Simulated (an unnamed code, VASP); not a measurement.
# WO2 in two plane-wave programs

Wanted: the spread between two codes on one cell, functional and k mesh. The cell is taken from a series of runs on this material, whose earlier steps may have relaxed, scaled, displaced or heated it; both programs get it as it stands.

Main program and level: unnamed code; plane waves, with VASP 6.6.1 beside it; LDA.

## 1. Set-up

The cell holds 3 atoms: 1 W and 2 O. Cell: a = 2.877 Å, b = 2.814 Å, c = 28.700 Å, α = 90.0°, β = 90.0°, γ = 120.7°. Vacuum lies along c.

## 2. The unnamed code: zone-centre phonons, LDA, pair 1

The unnamed code runs on its PAW soft_1 files.

Second derivatives magnify differences that forces hide, and they need a tight electronic threshold.

Contents of input.yaml:

```yaml
crystal:
  lattice:
    - [2.8765077715, 0.0, 0.0]
    - [-1.4382538858, 2.4185716547, 0.0]
    - [0.0, 0.0, 28.7]
  atoms:
    - { symbol: W, position: [0.3326133391, 0.6652266782, 0.3484320557] }
    - { symbol: O, position: [0.6670266638, 0.3340533275, 0.3904007531] }
    - { symbol: O, position: [0.6670266638, 0.3340533275, 0.3064633583] }
  periodic: [true, true, false]
kpoints:
  mp_grid: { grid: [12, 12, 1] }
hamiltonian:
  xc: lda
  pseudopotentials: { kind: paw, paw: { folder: soft_1 }, xc_functional: pbe }
scf:
  occupations: { method: fixed }
output:
  eigenvalues: true
phonons:
  method: dfpt
```

The run is started by

```bash
$ dft run input.yaml --threads 4 --pin off --max-ram 16384MiB --backend cpu --events-out ev --progress --plain --runs-dir out
```

Numbers of over 12 decimals in the logs are rounded to 6 here.

What it wrote:

```text
Warning: crystal.symmetry: narrowed to the stabiliser of the run's FFT grids — unitary ops 4 → 2. A phonons.method: dfpt run fills in the rows of the dynamical matrix that it does not solve by its symmetry operations, which is exact only for operations that map its FFT grids onto themselves: filled in by any other, the frequencies could depend on the order in which like atoms are typed, or, by more than the grids' own error, on where the crystal sits among the grids' points. Excluded: 2 operations. The run can therefore solve more perturbations, solve them on more k-points, or both, and cost more. [rest of the remark cut]
Engine: dft, aarch64-unknown-linux-gnu
Pseudopotentials: kind: paw
Pseudopotential: W, paw, valence charge 14, recommended cutoff 420 eV (normal), soft_1/W.paw
Pseudopotential: O, paw, valence charge 6, recommended cutoff 420 eV (normal), soft_1/O.paw
Functional definition: SPW92
  exchange = slater_x
  correlation = pw_c
Crystal: 3 atoms, lattice volume = 199.667 Å³
Basis set: ecut = 420 eV, 3907 PW (Γ), exchange–correlation on 40×40×384 points (8 copies of the dense FFT grid, shifted against one another)
Bands: 17, of which v1, the nominal top of the filled ones, is band 13 counted from 1 (12 counted from 0)
Symmetry: 4 space group operations
k-points: 43 of 144 (irreducible under 2 space group operations, time reversal used)
Non-local potential: W, projectors of the file, l = 0: 3, l = 1: 2, l = 2: 2, l = 3: 1
Non-local potential: O, projectors of the file, l = 0: 2, l = 1: 2, l = 2: 1
PAW form: soft (Blöchl's): semilocal exchange-correlation on the pseudo side does not see the compensation charge
PAW frozen core: W, regenerated for the run's functional, and the local potential with it (the file was generated under x = pbe(κ = 0.804, μ = 0.219515), c = pbe(β = 0.066725))
PAW frozen core: O, regenerated for the run's functional, and the local potential with it (the file was generated under x = pbe(κ = 0.804, μ = 0.219515), c = pbe(β = 0.066725))
PAW one-centre angular grid: W, 590 points (default); XC on 64 Gauss nodes
PAW one-centre angular grid: O, 110 points (default); XC on 64 Gauss nodes
Initial density: superposition of atomic densities (neutral atoms: chi_scale 0, normalization atom)
Initial wavefunctions: pseudopotential atomic-orbital guess
Functional: x = slater, c = lda
SCF iter   1: F=—  HF=-11244.379330 eV  |F-HF|=—  |Δ(HF+E_count)|=         —  Δρ=6.68e-2  dr2=9.49e0  ethr=3.10e-3  ⟨swp⟩=7.7  Hψ=5089  notcnv=0  defer=67
preconditioner: auto → none  [insulator: Δε(μ)=1.597 eV  Ē_g=13.413 eV  n_scr=16 (ndim 8)  ℏωp=11.1 eV  f_vac=0.801  ε∞_Penn≈1.7]
SCF iter   2: F=—  HF=-11244.585779 eV  |F-HF|=—  |Δ(HF+E_count)|=   2.06e-1  Δρ=7.87e-2  dr2=1.34e1  ethr=3.10e-3  ⟨swp⟩=6.6  Hψ=3420  notcnv=0  defer=68
SCF iter   3: F=—  HF=-11242.143085 eV  |F-HF|=—  |Δ(HF+E_count)|=    2.44e0  Δρ=1.34e-2  dr2=1.13e-1  ethr=3.10e-3  ⟨swp⟩=5.3  Hψ=2722  notcnv=0  defer=68
SCF iter   4: F=—  HF=-11242.120217 eV  |F-HF|=—  |Δ(HF+E_count)|=   2.29e-2  Δρ=5.04e-3  dr2=2.77e-2  ethr=4.35e-4  ⟨swp⟩=4.0  Hψ=2041  notcnv=0  defer=82
SCF iter   5: F=—  HF=-11242.114437 eV  |F-HF|=—  |Δ(HF+E_count)|=   5.78e-3  Δρ=1.14e-3  dr2=3.59e-3  ethr=1.07e-4  ⟨swp⟩=3.7  Hψ=1435  notcnv=0  defer=85
SCF iter   6: F=—  HF=-11242.113938 eV  |F-HF|=—  |Δ(HF+E_count)|=   4.99e-4  Δρ=3.62e-4  dr2=1.60e-4  ethr=1.38e-5  ⟨swp⟩=3.7  Hψ=1809  notcnv=0  defer=85
SCF iter   7: F=—  HF=-11242.113905 eV  |F-HF|=—  |Δ(HF+E_count)|=   3.36e-5  Δρ=2.74e-5  dr2=9.52e-7  ethr=6.16e-7  ⟨swp⟩=3.5  Hψ=1705  notcnv=0  defer=86
SCF iter   8: F=—  HF=-11242.114003 eV  |F-HF|=—  |Δ(HF+E_count)|=   9.81e-5  Δρ=8.87e-6  dr2=1.73e-7  ethr=3.66e-9  ⟨swp⟩=3.9  Hψ=1765  notcnv=0  defer=84
SCF iter   9: F=—  HF=-11242.114003 eV  |F-HF|=—  |Δ(HF+E_count)|=   2.99e-8  Δρ=2.91e-6  dr2=6.84e-9  ethr=6.67e-10  ⟨swp⟩=3.4  Hψ=1494  notcnv=0  defer=83
SCF iter  10: F=—  HF=-11242.114003 eV  |F-HF|=—  |Δ(HF+E_count)|=   2.70e-9  Δρ=4.68e-7  dr2=2.82e-10  ethr=2.63e-11  ⟨swp⟩=3.4  Hψ=1680  notcnv=0  defer=83
SCF iter  11: F=-11242.114003 eV  HF=-11242.114003 eV  |F-HF|=5.28e-11  |Δ(HF+E_count)|=  8.19e-11  Δρ=1.34e-7  dr2=1.81e-11  ethr=1.00e-12  ⟨swp⟩=20.7  Hψ=7792  notcnv=0
SCF 1 converged in 11 iterations: F = -11242.114003 eV  dr2 = 1.81e-11
  greatest PAW one-centre occupation: 0.999 electrons in one spin orbital (limit 2), on the W atom at site 0 (counted from 0), in its partial waves of l = 0
DFPT response loops at Γ: preconditioner auto → none (the input reference at scf.mixing.eps_inf says where Resta's filter doesn't serve); β = 0.50; Broyden in place of MSR1
SCF converged after 11 iterations
Free energy (F): -11242.114003 eV
Harris-Foulkes:  -11242.114003 eV  (|F-HF|=5.28e-11)
Internal energy: -11242.114003 eV  (E = F + TS)
E sigma→0 (E₀):  -11242.114003 eV
Fermi energy:    -6.396143 eV
--- Per-component energies (eV) ---
  E_band       = -710.984807
  E_kinetic    = 755.848356
  E_local      = -54833.530124  (includes V_loc(G=0)·N_el)
  E_nonlocal   = 88.489114
  E_hartree    = 26971.976995
  E_xc         = -405.687468
  E_vxc        = -411.237963  (∫ρ·V_xc dr)
  E_paw        = -8626.827720  (= ΣΔE_a)
  E_vpaw       = -254.510167  (= ΣTr[D̂ρ^β])
  E_aug_tail   = 0.001746  (compensation charges beyond the density's cutoff)
  E_ewald      = 24807.138007
  E_core_change = 0.477092  (= ΣΔE_core)
  E_smearing   = -0.000000  (= −TS)
  E_closure    = -0.000000  (closes the sum)
  Σ components = -11242.114003   (vs F -11242.114003, Δ=0.00e0)
--- Band table (eV; the first three rows and the last of 43) ---
  k-point 0: bands = [... 9 lower, -11.3619, -11.2468, -10.1081, -6.3961, -4.7117, -4.2990, -3.7980, -3.7971]
  k-point 1: bands = [... 9 lower, -11.5127, -11.4950, -9.9502, -6.6399, -4.6848, -4.1660, -3.7633, -3.5877]
  k-point 2: bands = [... 9 lower, -11.9650, -11.8887, -9.7880, -7.3123, -4.5695, -3.9107, -3.8610, -3.0556]
  k-point 42: bands = [... 9 lower, -11.5823, -11.5624, -10.0435, -8.6857, -4.4850, -2.5895, -2.5882, -1.5049]
--- Phonons (Γ-DFPT): 9 representative perturbations + reference, on 43 of 144 k-points (Σ response iterations 43) ---
  ASR residual: 2.176e-4 → 0.000e0 eV/Å²; symmetrization residual: 7.726e-6 eV/Å²
  The last average, over the group as it would stand without the narrowing to the FFT grids, took up to 2.275e-6 eV/Å² of the zone centre's force constants
  ASR residual per site (eV/Å²): 2.93e-5 2.16e-4 2.18e-4
  Γ frequencies (cm⁻¹): 0.00 0.00 0.00 478.79 480.23 490.02 498.34 699.22 725.00
  non-analytic LO–TO correction: not included (Born effective charges unavailable; polar crystals: no LO–TO splitting at Γ)
```

Wall time 33 s (4 threads of Arm Neoverse V2, shared host); peak memory 0.74 GiB.

[end of part 1 of 3]

[Lines on the potential files, build, host, timing and source positions are cut from VASP's logs without a mark.]

[Logs are printed without paths, hosts, clocks, repeated set-up lines and the standing remarks that a program may print on its own settings, such as how far it seeks lower states.]

[Hosts, paths, dates, database ids (printed as entryN), source tags and the programs' standing remarks are cut or masked in the printed files.]

[VASP runs that did not converge can be left out without a line of their own.]
